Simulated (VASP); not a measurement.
Output of a VASP run:

### OSZICAR
```
       N       E                     dE             d eps       ncg     rms          rms(c)
DAV:   1     0.232744456789E+03    0.23274E+03   -0.14470E+04  3108   0.200E+03
DAV:   2    -0.862903760582E+01   -0.24137E+03   -0.23254E+03  2901   0.419E+02
DAV:   3    -0.305658158466E+02   -0.21937E+02   -0.20677E+02  3230   0.133E+02
DAV:   4    -0.312505395050E+02   -0.68472E+00   -0.66341E+00  3302   0.259E+01
DAV:   5    -0.312667023333E+02   -0.16163E-01   -0.16131E-01  3698   0.377E+00    0.187E+01
DAV:   6    -0.296330218549E+02    0.16337E+01   -0.45127E+01  3630   0.855E+01    0.187E+01
DAV:   7    -0.305394413691E+02   -0.90642E+00   -0.14073E+01  3681   0.810E+01    0.271E+01
DAV:   8    -0.280427264295E+02    0.24967E+01   -0.14900E+01  3708   0.471E+01    0.682E+00
DAV:   9    -0.280304407206E+02    0.12286E-01   -0.70972E-01  3437   0.116E+01    0.350E+00
DAV:  10    -0.280208920125E+02    0.95487E-02   -0.13545E-01  4094   0.357E+00    0.138E+00
DAV:  11    -0.280173522224E+02    0.35398E-02   -0.18411E-02  4216   0.156E+00    0.442E-01
DAV:  12    -0.280182986380E+02   -0.94642E-03   -0.31464E-03  3664   0.798E-01    0.317E-01
DAV:  13    -0.280183352476E+02   -0.36610E-04   -0.95604E-04  3771   0.448E-01    0.137E-01
DAV:  14    -0.280183300601E+02    0.51875E-05   -0.23433E-04  4605   0.197E-01    0.498E-02
DAV:  15    -0.280183359268E+02   -0.58667E-05   -0.39096E-05  3352   0.771E-02    0.199E-02
DAV:  16    -0.280183343599E+02    0.15668E-05   -0.25318E-06  2661   0.259E-02    0.967E-03
DAV:  17    -0.280183341191E+02    0.24084E-06   -0.17076E-06  1795   0.217E-02
   1 F= -.28018334E+02 E0= -.28018594E+02  d E =0.778962E-03  mag=     6.1811
```

File OUTCAR:
```
------------------------ aborting loop because EDIFF is reached ----------------------------------------
  FORCE on cell =-STRESS in cart. coord.  units (eV):
  Direction    XX          YY          ZZ          XY          YZ          ZX
  --------------------------------------------------------------------------------------
  Total       -0.8769921     -0.8769921     -0.8769921      0.0000000     -0.0000000     -0.0000000
  in kB      -29.0578781    -29.0578781    -29.0578781      0.0000000     -0.0000000     -0.0000000
  external PRESSURE =     -29.0578781 kB  Pullay stress =       0.0000000 kB
  volume of cell :       48.36
      direct lattice vectors                 reciprocal lattice vectors
     0.000000000  2.891595000  2.891595000    -0.172914948  0.172914948  0.172914948
     2.891595000  0.000000000  2.891595000     0.172914948 -0.172914948  0.172914948
     2.891595000  2.891595000  0.000000000     0.172914948  0.172914948 -0.172914948
 POSITION                                       TOTAL-FORCE (eV/Angst)
 -----------------------------------------------------------------------------------
      0.00000      0.00000      0.00000        -0.000000     -0.000000      0.000000
      2.89160      2.89160      2.89160        -0.000000     -0.000000      0.000000
      4.33739      4.33739      4.33739        -0.000000     -0.000000     -0.000000
      1.44580      1.44580      1.44580         0.000000      0.000000      0.000000
 -----------------------------------------------------------------------------------
    total drift:                                0.000000      0.000000      0.000000
  FREE ENERGIE OF THE ION-ELECTRON SYSTEM (eV)
  ---------------------------------------------------
  free  energy   TOTEN  =       -28.0183341191 eV

  energy  without entropy=      -28.0191130806  energy(sigma->0) =      -28.01859377

 total charge

# of ion       s       p       d       tot
------------------------------------------
    1        0.869   0.922  10.031  11.821
    2        0.458   0.486   6.232   7.177
    3        0.415   0.493   6.319   7.227
    4        0.415   0.493   6.319   7.227
--------------------------------------------------
tot          2.158   2.393  28.902  33.453

 magnetization (x)

# of ion       s       p       d       tot
------------------------------------------
    1       -0.012  -0.097  -0.001  -0.111
    2       -0.012  -0.041   2.442   2.389
    3       -0.005  -0.036   2.016   1.976
    4       -0.005  -0.036   2.016   1.976
--------------------------------------------------
tot         -0.035  -0.210   6.473   6.229
```
(Selected blocks of OUTCAR.)

**POSCAR**
```
GaFe3
1
    0.0000000000     2.8915950000     2.8915950000
    2.8915950000     0.0000000000     2.8915950000
    2.8915950000     2.8915950000     0.0000000000
Ga Fe
1 3
Direct
  0.0000000000   0.0000000000   0.0000000000
  0.5000000000   0.5000000000   0.5000000000
  0.7500000000   0.7500000000   0.7500000000
  0.2500000000   0.2500000000   0.2500000000
```

Task: Write an INCAR and KPOINTS that could have produced this output.

Result: One answer among several that fit: the input of the run itself, PBE GGA, plane waves, VASP's PBE PAW potentials (set 64).

INCAR:
```
PREC=Accurate
EDIFF=1E-6   ! SCF stop (eV)
LWAVE=F
SIGMA=0.1   ! width (eV)
LASPH=T   ! aspherical one-centre terms
ISMEAR=1
NELM=100   ! most electronic steps
GGA=PE
ISIF=2   ! forces and stress, cell fixed
LORBIT=10
LREAL=F   ! projection in real space or not
LCHARG=F
LMAXMIX=4   ! l cut-off of mixed one-centre charges
ALGO=Normal
ISPIN=2
ENCUT=400
SYSTEM=GaFe3
```

File KPOINTS:
```
Automatic mesh
0
G
  8 8 8
```

POTCAR, in this order: Ga_d Fe (PBE.64 set). Program: vasp_std. The INCAR's line for the spin-polarised start is left out here.

The run has a spin-polarised start.

The structure comes from a computed database's GaFe3 entry (Fm-3m); how it stands against other phases isn't given here. The cell was not relaxed at this level.
